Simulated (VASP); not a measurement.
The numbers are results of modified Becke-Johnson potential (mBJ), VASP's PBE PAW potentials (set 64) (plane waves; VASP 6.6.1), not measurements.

VASP input:

KPOINTS:
```
Automatic
0
Gamma
 6 6 4
0 0 0
```

### INCAR
```
# general
SYSTEM   =  Ge
PREC     =  Accurate
ENCUT    =  400
LREAL    =  .False.
LASPH    =  .True.

# electronic loop
EDIFF    =  1E-6
NELM     =  200
ALGO     =  Normal
LMAXMIX  =  4
LMIXTAU  =  .True.

# smearing
ISMEAR   =  0
SIGMA    =  0.05

# functional
METAGGA  =  MBJ

# ions
ISIF     =  0

# output
LWAVE    =  .False.
LCHARG   =  .False.
LORBIT   =  11
```

File KPOINTS_OPT:
```
k-points along high-symmetry lines
15
Line-mode
Reciprocal
  0.000000   0.000000   0.000000 ! GAMMA
  0.500000   0.500000   0.000000 ! S

  0.000000   0.000000   0.000000 ! GAMMA
  0.000000   0.000000   0.500000 ! Z

  0.000000   0.000000   0.000000 ! GAMMA
  0.500000   0.000000   0.000000 ! X

  0.000000   0.000000   0.000000 ! GAMMA
  0.000000   0.500000   0.000000 ! Y

  0.000000   0.000000   0.000000 ! GAMMA
  0.500000   0.000000   0.500000 ! U

  0.000000   0.000000   0.000000 ! GAMMA
  0.000000   0.500000   0.500000 ! T

  0.500000   0.500000   0.000000 ! S
  0.500000   0.500000   0.500000 ! R

  0.000000   0.000000   0.500000 ! Z
  0.500000   0.500000   0.500000 ! R
```

### POSCAR
```
Ge
1.0
  3.9508537728   0.0000000000   0.0000000000
  0.0000000000   3.9508537728   0.0000000000
  0.0000000000   0.0000000000   5.7167450877
Ge
4
Cartesian
  0.0000000000   0.0000000000   0.0000000000
  1.9754268864   0.0000000000   1.4291862719
  1.9754268864   1.9754268864   2.8583725438
  0.0000000000   1.9754268864   4.2875588158
```

POTCAR, in this order: Ge_d (PBE.64 set). Program: vasp_std. Read from the step before: WAVECAR.

Output of the run:

### OSZICAR
```
       N       E                     dE             d eps       ncg     rms          rms(c)
DAV:   1     0.436742691291E+03    0.43674E+03   -0.67999E+00  2482   0.304E+01    0.253E+00
DAV:   2     0.436632343383E+03   -0.11035E+00   -0.27889E+00  2017   0.108E+01    0.198E+00
DAV:   3     0.437577537951E+03    0.94519E+00   -0.18854E-01  2388   0.419E+00    0.117E+00
DAV:   4     0.438721939691E+03    0.11444E+01   -0.33631E-01  2085   0.374E+00    0.334E-01
DAV:   5     0.438807133619E+03    0.85194E-01   -0.18869E-01  2074   0.355E+00    0.235E-01
DAV:   6     0.439013009876E+03    0.20588E+00   -0.19980E-02  2020   0.757E-01    0.789E-02
DAV:   7     0.439095240305E+03    0.82230E-01   -0.58445E-03  2154   0.421E-01    0.445E-02
DAV:   8     0.439122542015E+03    0.27302E-01   -0.31196E-03  2265   0.252E-01    0.274E-02
DAV:   9     0.439125471937E+03    0.29299E-02   -0.30639E-04  2513   0.213E-01    0.154E-02
DAV:  10     0.439136448932E+03    0.10977E-01   -0.12342E-04  2061   0.476E-02    0.619E-03
DAV:  11     0.439137498929E+03    0.10500E-02   -0.44836E-05  1885   0.468E-02    0.396E-03
DAV:  12     0.439138066277E+03    0.56735E-03   -0.37822E-06  1735   0.123E-02    0.330E-03
DAV:  13     0.439139488427E+03    0.14222E-02   -0.13839E-06  1439   0.102E-02    0.207E-03
DAV:  14     0.439138549943E+03   -0.93848E-03   -0.39403E-07  1102   0.477E-03    0.887E-04
DAV:  15     0.439138675281E+03    0.12534E-03   -0.22300E-07  1071   0.580E-03    0.111E-03
DAV:  16     0.439137798068E+03   -0.87721E-03   -0.42196E-08  1072   0.185E-03    0.520E-04
DAV:  17     0.439137212832E+03   -0.58524E-03   -0.36940E-08  1071   0.142E-03    0.232E-04
DAV:  18     0.439137005159E+03   -0.20767E-03   -0.15083E-08  1046   0.966E-04    0.111E-04
DAV:  19     0.439136986218E+03   -0.18941E-04   -0.58733E-09  1041   0.733E-04    0.104E-04
DAV:  20     0.439136932110E+03   -0.54109E-04   -0.23305E-09  1041   0.363E-04    0.786E-05
DAV:  21     0.439136906217E+03   -0.25892E-04   -0.11849E-09  1017   0.246E-04    0.435E-05
DAV:  22     0.439136868020E+03   -0.38197E-04   -0.50743E-10   993   0.175E-04    0.111E-05
DAV:  23     0.439136860881E+03   -0.71386E-05   -0.23041E-10   993   0.101E-04    0.598E-06
DAV:  24     0.439136858208E+03   -0.26728E-05   -0.47657E-11   993   0.587E-05    0.504E-06
DAV:  25     0.439136853527E+03   -0.46811E-05   -0.27650E-11   993   0.460E-05    0.291E-06
DAV:  26     0.439136852112E+03   -0.14152E-05   -0.68965E-12   993   0.225E-05    0.245E-06
DAV:  27     0.439136852966E+03    0.85371E-06   -0.21655E-12   993   0.169E-05
   1 F= 0.43913685E+03 E0= 0.43913685E+03  d E =-.565618E-20
       N       E                     dE             ncg
       N       E                     dE             ncg
       N       E                     dE             ncg
       N       E                     dE             ncg
```

File OUTCAR:
```
------------------------ aborting loop because EDIFF is reached ----------------------------------------
  volume of cell :       89.23
      direct lattice vectors                 reciprocal lattice vectors
     3.950853773  0.000000000  0.000000000     0.253109849  0.000000000  0.000000000
     0.000000000  3.950853773  0.000000000     0.000000000  0.253109849  0.000000000
     0.000000000  0.000000000  5.716745088     0.000000000  0.000000000  0.174924714
 POSITION                                       TOTAL-FORCE (eV/Angst)
 -----------------------------------------------------------------------------------
      0.00000      0.00000      0.00000        -0.000000      0.000000     -0.000000
      1.97543      0.00000      1.42919        -0.000000      0.000000     -0.000000
      1.97543      1.97543      2.85837        -0.000000     -0.000000     -0.000000
      0.00000      1.97543      4.28756         0.000000     -0.000000      0.000000
 -----------------------------------------------------------------------------------
    total drift:                                0.000000      0.000000      0.000000
  FREE ENERGIE OF THE ION-ELECTRON SYSTEM (eV)
  ---------------------------------------------------
  free  energy   TOTEN  =       439.1368529659 eV

  energy  without entropy=      439.1368529659  energy(sigma->0) =      439.13685297

     CMBJ =    1.0000

     CMBJA=   -0.0120

     CMBJB=    1.0230

     CMBJE=    0.5000

    CMBJ =    1.2170

 total charge

# of ion       s       p       d       tot
------------------------------------------
    1        0.995   1.270  10.024  12.289
    2        0.995   1.270  10.024  12.289
    3        0.995   1.270  10.024  12.289
    4        0.995   1.270  10.024  12.289
--------------------------------------------------
tot          3.980   5.080  40.096  49.155
```
(Selected blocks of OUTCAR.)

OUTCAR:
```
 val. band max:        5.2474167567   @ k =   0.0000   0.0000   0.0000

 cond. band min:       5.9393534908   @ k =   0.5000   0.0000   0.5000


 Fermi energy:         5.5587716883

 k-point     1 :       0.0000    0.0000    0.0000
  band No.  band energies     occupation
      1     -19.9825      2.00000
      2     -19.9825      2.00000
      3     -19.9463      2.00000
      4     -19.9463      2.00000
      5     -19.9367      2.00000
      6     -19.8797      2.00000
      7     -19.8797      2.00000
      8     -19.8762      2.00000
      9     -19.8720      2.00000
     10     -19.7597      2.00000
     11     -19.7597      2.00000
     12     -19.7074      2.00000
     13     -19.7074      2.00000
     14     -19.6906      2.00000
     15     -19.6848      2.00000
     16     -19.6848      2.00000
     17     -19.6520      2.00000
     18     -19.6482      2.00000
     19     -19.6287      2.00000
     20     -19.6287      2.00000
     21      -7.5391      2.00000
     22      -3.6541      2.00000
     23      -3.6541      2.00000
     24       2.2530      2.00000
     25       2.2530      2.00000
     26       5.0546      2.00000
     27       5.2474      2.00000
     28       5.2474      2.00000
     29       6.0831      0.00000
     30       6.5231      0.00000
     31       6.5231      0.00000
     32       7.9704      0.00000
     33       7.9704      0.00000

 k-point     2 :       0.1667    0.0000    0.0000
  band No.  band energies     occupation
      1     -19.9903      2.00000
      2     -19.9824      2.00000
      3     -19.9544      2.00000
      4     -19.9423      2.00000
      5     -19.9420      2.00000
      6     -19.8792      2.00000
      7     -19.8677      2.00000
      8     -19.8592      2.00000
      9     -19.8508      2.00000
     10     -19.7654      2.00000
     11     -19.7574      2.00000
     12     -19.7368      2.00000
     13     -19.7075      2.00000
     14     -19.6969      2.00000
     15     -19.6937      2.00000
...
```

mBJ is a potential without an energy functional, so only the levels count.

The compound is Ge in the diamond structure. This is a bulk cell without vacuum, compressed in the plane as in an epitaxial film: its in-plane axes are 3.951 Å, against 4.001 Å in the cubic crystal at a = 5.658 Å. The height is held as given, and this run doesn't check its stress.
